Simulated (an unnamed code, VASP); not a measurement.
Cs2VO2 in VASP and in the unnamed code

```xyz
5
Lattice="0.0000 4.1370 0.0000 4.1370 0.0000 0.0000 2.0685 2.0685 -7.7167" Properties=species:S:1:pos:R:3 pbc="T T T"
Cs    2.0685    2.0685   -2.4766
Cs    4.1370    4.1370   -5.2401
O     2.0685    2.0685   -5.9691
O     4.1370    4.1370   -1.7476
V     0.0000    0.0000    0.0000
```

Alike in both runs: functional r2SCAN; k mesh 7 × 7 × 7; occupations fermi-dirac, width 0.1153 eV; no spin polarisation.

The unnamed code relaxed the structure, and its values are those at the end. VASP's run is a single point on that final structure, the one shown.

```csv
,VASP,unnamed code
version,VASP 6.6.1,unnamed code
potentials or method,"VASP PAW PBE potentials, release 64 (Cs_sv, O, V_sv)",PAW plane waves
plane-wave cutoff (eV),520,500
valence electrons in the cell,43,43
```

|  | VASP | unnamed code | unnamed code less VASP |
| --- | --- | --- | --- |
| pressure (GPa) | 0.3 | 0.0 | -0.33 |
| rms of the force components (eV/Å) | 0.066 | 0.002 | -0.0638 |

Caveats: the PAW data sets were made with another functional, which shifts forces and pressure a little (VASP); an odd number of electrons without spin polarisation forces a metal; a magnetic or distorted state may lie lower; the run has no spin polarisation; semilocal functionals often make such compounds metallic where correlation or magnetic order opens a gap, which also shifts bond lengths. Spin-orbit coupling is left out, which matters for the levels of Cs.

How long it took:

- unnamed code: 91 s of wall time on 2 threads of an AMD EPYC 9R14 (Zen 4), started by `dft run input.yaml --threads 2 --pin off --max-ram 3584MiB --backend cpu --events-out ev --progress --plain --runs-dir out`.

Each run was timed once on a host shared with other jobs, which can slow it. The unnamed code's time covers its whole relaxation, of 11 steps. The unnamed code was a development build.
